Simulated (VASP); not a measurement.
# BN (space group Fmm2): computed properties

Method: LDA (Ceperley-Alder, Perdew-Zunger), VASP's LDA PAW potentials (set 64) (plane waves; VASP).

* **space group**: Fmm2 (42)
* **cell**: a = 2.492 Å, b = 6.509 Å, c = 4.310 Å, α = 90.00°, β = 90.00°, γ = 90.00°
* **volume per atom**: 8.74 Å³/atom
* **band gap (over mesh and band path)**: 3.21 eV
* **smallest direct gap (over mesh and band path)**: 4.41 eV
* **band-edge character**: indirect, A0-Z at 0.33 to T
* **density**: 2.36 g/cm³
* **mean ε∞ (DFPT)**: 4.22
* **mean ε∞ (independent particles)**: 4.43
* **mean static ε**: 5.53
* **optical Γ-point spectrum**: 762, 1381 (×2) cm⁻¹

```cif
data_BN
_chemical_formula_sum 'B1 N1'
_space_group_name_H-M_alt 'P 1'
_space_group_IT_number 1
_cell_length_a 3.90332
_cell_length_b 2.48903
_cell_length_c 3.48499
_cell_angle_alpha 79.691
_cell_angle_beta 38.857
_cell_angle_gamma 61.452
loop_
_space_group_symop_operation_xyz
  'x, y, z'
loop_
_atom_site_label
_atom_site_type_symbol
_atom_site_fract_x
_atom_site_fract_y
_atom_site_fract_z
_atom_site_occupancy
B1 B 0.00011 0.00011 0.99989 1
N1 N 0.66659 0.66659 0.33341 1
```

The structure comes from a computed database's BN entry (Fmm2); how it stands against other phases isn't given here. It was relaxed first, which changed the volume by -8 %. Symmetry was kept, and the result isn't a stable structure: its elastic constant C44 is negative (-3.7 GPa), so a shear that slides the BN layers (stacked along b) over each other lowers the energy.
